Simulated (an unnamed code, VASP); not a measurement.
# Cross-check of CdS (CdS, zinc blende, strained to CdSe (110)) between VASP and the unnamed code

Aim: how closely do two programs agree when they are given the same cell, functional and k mesh? The cell is generated by rule, not measured, and may not be a known phase. Of the first pair: The structure shown is the start of the unnamed-code relaxation below; VASP solves that cell, so the two are compared at the walk's first step.

Program: the unnamed code. Level of theory: plane waves, with VASP 6.6.1 beside it; PBE. Results are calculated unless marked as measured.

## (1) Starting point

The structure is orthorhombic, space group Imm2 (No. 44). The conventional cell has a = 4.033 Å, b = 4.279 Å, c = 6.052 Å, α = 90.00°, β = 90.00°, γ = 90.00°. Nearest to Cd lie 4 S at 2.52 to 2.62 Å. S has 4 Cd at 2.52 to 2.62 Å nearest. Farther neighbours and most contacts between anions are not listed.

As a file:

```cif
data_structure
_symmetry_space_group_name_H-M 'P 1'
_symmetry_Int_Tables_number 1
_cell_length_a 4.2794
_cell_length_b 6.0520
_cell_length_c 4.0333
_cell_angle_alpha 90.000
_cell_angle_beta 90.000
_cell_angle_gamma 90.000
_cell_volume 104.46
loop_
_atom_site_label
_atom_site_type_symbol
_atom_site_fract_x
_atom_site_fract_y
_atom_site_fract_z
_atom_site_occupancy
Cd1 Cd 0.00000 0.00000 0.00000 1
Cd2 Cd 0.50000 0.50000 0.50000 1
S3 S 0.50000 0.75000 0.00000 1
S4 S 0.00000 0.25000 0.50000 1
```

## (2) the unnamed code: relaxation, PBE

The unnamed code runs on its default PAW (the set named soft_2) files.

The two programs are compared at the cell with which this relaxation starts, whose forces are those of its first step.

File input.yaml:

```yaml
crystal:
  lattice:
    - [4.2794102397, 0.0, 0.0]
    - [0.0, 6.052, 0.0]
    - [0.0, 0.0, 4.0333370799]
  atoms:
    - { symbol: Cd, position: [0.0, 0.0, 0.0] }
    - { symbol: S, position: [0.5, 0.75, 0.0] }
    - { symbol: Cd, position: [0.5, 0.5, 0.5] }
    - { symbol: S, position: [0.0, 0.25, 0.5] }
hamiltonian:
  xc: pbe
kpoints:
  mp_grid: { grid: [8, 6, 8] }
scf:
  occupations: { method: fixed }
  convergence: { dr2_threshold: 1.0e-09 }
output:
  eigenvalues: true
relax:
  cell: { fix: [a, b, alpha, beta, gamma] }
  f_tol: 0.01
  max_steps: 40
checkpoint:
  write: pbe.a.run
  compress: false
  write_wavefunctions: false
```

Run with:

```console
> dft run input.yaml --threads 8 --pin off --max-ram 20480MiB --backend cpu --events-out ev --progress --plain --runs-dir out
```

Numbers of over 12 decimals in the logs are rounded to 6 here.

Output:

```text
Warning: relax.cell: scf.convergence.dr2_threshold = 1e-9 eV is looser than the 4e-10 eV advised for a relaxation that steers and ends on the stress (1e-10 eV for each atom of the cell: 4). What an SCF threshold leaves in a stress goes as its square root, and in the free energy as the threshold itself, and one threshold admits the most on a small cell: [figures from the program's tests cut] Set scf.convergence.dr2_threshold to 4e-10 eV or tighter. The threshold is an SCF's pass mark: one that does not reach it within its budget of iterations ends unconverged, or closes short of it on a stop that the run arms, and scf.convergence.dr2_threshold's page says what that costs each kind of run
Engine: dft, aarch64-unknown-linux-gnu
Pseudopotentials: kind: paw
Pseudopotential: Cd, paw, valence charge 20, recommended cutoff 420 eV (normal), Cd.paw
Pseudopotential: S, paw, valence charge 6, recommended cutoff 420 eV (normal), S.paw
Functional definition: PBE
  parameter kappa = 0.804
  parameter beta = 0.066725
  exchange = pbe_x(kappa = kappa, mu = beta*pi^2/3)
  correlation = pbe_c(beta = beta)
Crystal: 4 atoms, lattice volume = 104.459 Å³
Basis set: ecut = 420 eV, 2059 PW (Γ), exchange–correlation on 60×90×54 points (8 copies of the dense FFT grid, shifted against one another)
Bands: 32, of which v1, the nominal top of the filled ones, is band 26 counted from 1 (25 counted from 0)
Symmetry: 8 space group operations
Space group: Imm2 (ITA 44), of the structure as read, at distance tolerance 4.7e-5 Å
k-points: 100 of 384 (time reversal used)
Non-local potential: Cd, projectors of the file, l = 0: 3, l = 1: 2, l = 2: 2, l = 3: 1
Non-local potential: S, projectors of the file, l = 0: 2, l = 1: 2, l = 2: 2
PAW form: soft (Blöchl's): semilocal exchange-correlation on the pseudo side does not see the compensation charge
PAW one-centre angular grid: Cd, 590 points (default); XC on 64 Gauss nodes
PAW one-centre angular grid: S, 110 points (default); XC on 64 Gauss nodes
Initial density: superposition of atomic densities (neutral atoms: chi_scale 0, normalization atom), corrected by the library's trained network
Initial wavefunctions: pseudopotential atomic-orbital guess
Functional: x = pbe(κ = 0.804, μ = 0.219515), c = pbe(β = 0.066725)
SCF iter   1: F=—  HF=-18315.599810 eV  |F-HF|=—  |Δ(HF+E_count)|=         —  Δρ=6.03e-4  dr2=6.08e-4  ethr=1.77e-3  ⟨swp⟩=5.0  Hψ=10810  notcnv=0  defer=391
preconditioner: auto → Resta (q_TF=auto, 2.429 Å⁻¹)  ε∞=4.6  [insulator: Δε(μ)=0.893 eV  Ē_g=11.492 eV  n_scr=28 (ndim 8)  ℏωp=21.8 eV  f_vac=0.147  ε∞_Penn≈4.6]
SCF iter   2: F=—  HF=-18315.601200 eV  |F-HF|=—  |Δ(HF+E_count)|=   1.39e-3  Δρ=3.18e-4  dr2=1.50e-4  ethr=1.17e-6  ⟨swp⟩=3.0  Hψ=7386  notcnv=0  defer=400
SCF iter   3: F=—  HF=-18315.601251 eV  |F-HF|=—  |Δ(HF+E_count)|=   5.02e-5  Δρ=1.08e-4  dr2=8.88e-6  ethr=2.88e-7  ⟨swp⟩=2.0  Hψ=4885  notcnv=0  defer=386
SCF iter   4: F=—  HF=-18315.601355 eV  |F-HF|=—  |Δ(HF+E_count)|=   1.04e-4  Δρ=4.92e-5  dr2=2.48e-6  ethr=1.71e-8  ⟨swp⟩=2.4  Hψ=4747  notcnv=0  defer=199
SCF iter   5: F=—  HF=-18315.601364 eV  |F-HF|=—  |Δ(HF+E_count)|=   8.47e-6  Δρ=1.30e-5  dr2=3.02e-7  ethr=4.76e-9  ⟨swp⟩=2.0  Hψ=4807  notcnv=0  defer=193
SCF iter   6: F=—  HF=-18315.601364 eV  |F-HF|=—  |Δ(HF+E_count)|=   3.30e-7  Δρ=4.46e-6  dr2=3.19e-8  ethr=5.80e-10  ⟨swp⟩=2.0  Hψ=4807  notcnv=0  defer=193
SCF iter   7: F=-18315.601364 eV  HF=-18315.601364 eV  |F-HF|=8.84e-10  |Δ(HF+E_count)|=   7.22e-8  Δρ=7.64e-7  dr2=5.86e-10  ethr=1.92e-12  ⟨swp⟩=8.1  Hψ=17405  notcnv=0
SCF 1 converged in 7 iterations: F = -18315.601364 eV  dr2 = 5.86e-10
  greatest PAW one-centre occupation: 1.000 electrons in one spin orbital (limit 2), on the Cd atom at site 2 (counted from 0), in its partial waves of l = 0
relax step   1: F+E_penalty+E_count = -18315.60136393 eV  Δ(F+E_penalty+E_count) = +0.000e0 eV  max|allowed force component| = 3.126e-1 eV/Å  Δτ_max = 0.0000 Å  P = +0.020 GPa  Ω = 104.459 Å³  fix = [a, b, alpha, beta, gamma]  reactions: a -2.446, b -0.416 GPa  (7 SCF iters, accepted)
[...]
relax step   3: F+E_penalty+E_count = -18315.63206634 eV  Δ(F+E_penalty+E_count) = -2.814e-3 eV  max|allowed force component| = 2.379e-2 eV/Å  Δτ_max = 0.0100 Å  P = -1.217 GPa  Ω = 106.580 Å³  energy of the carried Pulay correction = -4.539e-4 eV  fix = [a, b, alpha, beta, gamma]  reactions: a -2.181, b -1.504 GPa  (7 SCF iters, accepted)
[...]
relax step   4: F+E_penalty+E_count = -18315.63223479 eV  Δ(F+E_penalty+E_count) = -1.684e-4 eV  max|allowed force component| = 4.547e-4 eV/Å  Δτ_max = 0.0033 Å  P = -1.203 GPa  Ω = 106.519 Å³  energy of the carried Pulay correction = -4.411e-4 eV  fix = [a, b, alpha, beta, gamma]  reactions: a -2.100, b -1.495 GPa  (6 SCF iters, accepted)
[...]
relax step   5: F+E_penalty+E_count = -18315.63265145 eV  Δ(F+E_penalty+E_count) = -4.167e-4 eV  max|allowed force component| = 4.360e-4 eV/Å  Δτ_max = 0.0000 Å  P = -1.205 GPa  Ω = 106.519 Å³  fix = [a, b, alpha, beta, gamma]  reactions: a -2.101, b -1.497 GPa  stress off target by 1.75e-2 GPa on what of the cell is left free  SCF on the basis re-selected at this cell (its energy is not comparable with the rows above)  (4 SCF iters)
basis re-selected at this cell: Δ(F+E_penalty+E_count) = -4.167e-4 eV, ΔP = -0.002 GPa vs the last step (what re-selecting the basis moved, of the pressure what is left beyond the Pulay correction that the steps carried, after the strain that the cell walked since its last selection, with what the two solves' SCF thresholds leave and, on support functions, any second-order correction that the steps lacked; it is no measure of the basis error at this ecutwfc). The dense FFT grid was sized anew with the basis: this SCF ran on 30×45×30 points, the steps before it on 30×45×27, so part of this shift can come from that change (see relax.cell in the input reference). [rest of the remark cut]
SCF converged after 4 iterations
Free energy (F): -18315.632651 eV
Harris-Foulkes:  -18315.632651 eV  (|F-HF|=1.06e-10)
Internal energy: -18315.632651 eV  (E = F + TS)
E sigma→0 (E₀):  -18315.632651 eV
Fermi energy:    6.041752 eV
--- Per-component energies (eV) ---
  E_band       = -1054.555688
  E_kinetic    = 1220.564149
  E_local      = -8232.930018  (includes V_loc(G=0)·N_el)
  E_nonlocal   = 124.459691
  E_hartree    = 3770.414995
  E_xc         = -546.216392
  E_vxc        = -616.066501  (∫ρ·V_xc dr)
  E_paw        = -9367.955739  (= ΣΔE_a)
  E_vpaw       = -1091.413257  (= ΣTr[D̂ρ^β])
  E_aug_tail   = 0.000029  (compensation charges beyond the density's cutoff)
  E_ewald      = -5283.969365
  E_smearing   = -0.000000  (= −TS)
  E_closure    = 0.000000  (closes the sum)
  Σ components = -18315.632651   (vs F -18315.632651, Δ=0.00e0)
--- Forces (eV/Å), atoms counted from 1 ---
  atom   1  Cd     0.00000000    -0.00043513     0.00000000
  atom   2  S      0.00000000     0.00043693     0.00000000
  atom   3  Cd    -0.00000000    -0.00043513     0.00000000
  atom   4  S      0.00000000     0.00043693     0.00000000
  max |Σ_I F_I| component: 3.61e-6 eV/Å
--- Stress (GPa, compression-positive) ---
       -2.100955       0.000000       0.000000
        0.000000      -1.496678       0.000000
        0.000000       0.000000      -0.017516
  P = ⅓ Tr σ = -1.2050 GPa (-12.050 kbar)
--- Band table (eV; the first three rows and the last of 100) ---
  k-point 0: bands = [... 22 lower, 4.5143, 5.8981, 5.9013, 6.0418, 6.9266, 9.5391, 10.4194, 12.2604, ... 2 higher]
  k-point 1: bands = [... 22 lower, 4.2971, 5.3088, 5.7750, 5.8625, 7.5769, 9.6977, 10.8094, 12.3536, ... 2 higher]
  k-point 2: bands = [... 22 lower, 4.2992, 4.5355, 5.3735, 5.7464, 8.4381, 9.9748, 11.5260, 11.8772, ... 2 higher]
  k-point 99: bands = [... 22 lower, 3.9965, 3.9965, 3.9973, 3.9973, 11.0079, 11.0079, 11.3288, 11.3288, ... 2 higher]
--- Relaxed structure (4 steps of the walk, 4 accepted, 1 SCFs on fresh bases) ---
  F+E_penalty+E_count = -18315.63265145 eV   max|allowed force component| = 4.360e-4 eV/Å   (the final SCF, on the basis selected at the relaxed cell)
  cell:  # Å, volume = 106.5192 Å³
    - [4.2794102397, 0, 0.0]
    - [0, 6.052, 0.0]
    - [0.0, 0.0, 4.112870]
  atoms:
    - { symbol: Cd, position: [0, -0.00371784, 0.0] }
    - { symbol: S, position: [0.5, 0.753718, 0.0] }
    - { symbol: Cd, position: [0.5, 0.496282, 0.500000] }
    - { symbol: S, position: [0, 0.253718, 0.500000] }
```

Run time: 37 s. Hardware: 8 threads of Arm Neoverse N1, shared host; peak memory 0.67 GiB.

## (3) VASP: single point, PBE, start cell, pair 1

The same cell, functional and mesh now go to VASP, with its own data sets.

Lines of VASP's logs that name or quote its potential files are left out.

File INCAR:

```
PREC = Accurate ; ENCUT = 520
EDIFF = 1E-7 ; ISMEAR = 0
SIGMA = 0.01 ; LREAL = F
LASPH = T ; NELM = 100
ALGO = Normal ; ISIF = 2
LWAVE = F ; LCHARG = F
GGA = PE ; NBANDS = 26
```

File POSCAR:

```
CdS
1.0
    4.2794102397      0.0000000000      0.0000000000
    0.0000000000      6.0520000000      0.0000000000
    0.0000000000      0.0000000000      4.0333370799
Cd S
2 2
Direct
    0.0000000000      0.0000000000      0.0000000000
    0.5000000000      0.5000000000      0.5000000000
    0.5000000000      0.7500000000      0.0000000000
    0.0000000000      0.2500000000      0.5000000000
```

File KPOINTS:

```
Automatic mesh
0
Gamma
  8 6 8
```

Potentials, in the order of the species: Cd and S (PBE family, release 64).

Run with:

```console
> mpirun -np 1 vasp_std > vasp.out
```

Output:

```text
[banner, memory and clock lines left out]
POSCAR found type information on POSCAR CdS
 POSCAR found :  2 types and       4 ions
 LDA part: xc-table for (Slater+PW92), standard interpolation
 POSCAR, INCAR and KPOINTS ok, starting setup
 FFT: planning ... GRIDC
 FFT: planning ... GRID_SOFT
 FFT: planning ... GRID
 WAVECAR not read
 entering main loop
N       E                     dE             d eps       ncg     rms          rms(c)
DAV:   1     0.247039657045E+03    0.24704E+03   -0.17696E+04  5232   0.127E+03
DAV:   2     0.582238177923E+00   -0.24646E+03   -0.23762E+03  5664   0.316E+02
DAV:   3    -0.132131497449E+02   -0.13795E+02   -0.13709E+02  6220   0.749E+01
DAV:   4    -0.133564265964E+02   -0.14328E+00   -0.14315E+00  5874   0.738E+00
DAV:   5    -0.133586381768E+02   -0.22116E-02   -0.22114E-02  6134   0.911E-01    0.104E+01
DAV:   6    -0.122609413268E+02    0.10977E+01   -0.19442E+00  6700   0.139E+01    0.834E+00
DAV:   7    -0.122410200094E+02    0.19921E-01   -0.64003E-01  5502   0.428E+00    0.405E+00
DAV:   8    -0.122398548426E+02    0.11652E-02   -0.71284E-02  5558   0.261E+00    0.456E-01
DAV:   9    -0.122381068343E+02    0.17480E-02   -0.13865E-02  5948   0.140E+00    0.127E-01
DAV:  10    -0.122383714228E+02   -0.26459E-03   -0.11736E-03  5496   0.317E-01    0.115E-01
DAV:  11    -0.122385347659E+02   -0.16334E-03   -0.24626E-04  5542   0.101E-01    0.654E-02
DAV:  12    -0.122385426280E+02   -0.78621E-05   -0.10559E-04  5354   0.668E-02    0.178E-02
DAV:  13    -0.122385425736E+02    0.54341E-07   -0.10477E-05  6106   0.211E-02    0.898E-03
DAV:  14    -0.122385434403E+02   -0.86663E-06   -0.16374E-06  5318   0.754E-03    0.532E-03
DAV:  15    -0.122385432901E+02    0.15016E-06   -0.71612E-08  4504   0.199E-03    0.298E-03
DAV:  16    -0.122385432515E+02    0.38654E-07   -0.36294E-08  3552   0.142E-03
   1 F= -.12238543E+02 E0= -.12238543E+02  d E =-.223745E-35
```

(Continued in part 2 of 2.)

[Lines on the potential files, build, host, timing and source positions are cut from VASP's logs without a mark.]

[Logs are printed without paths, hosts, clocks, repeated set-up lines and the standing remarks that a program may print on its own settings, such as how far it seeks lower states.]

[Hosts, paths, dates, database ids (printed as entryN), source tags and the programs' standing remarks are cut or masked in the printed files.]

[VASP runs that did not converge can be left out without a line of their own.]
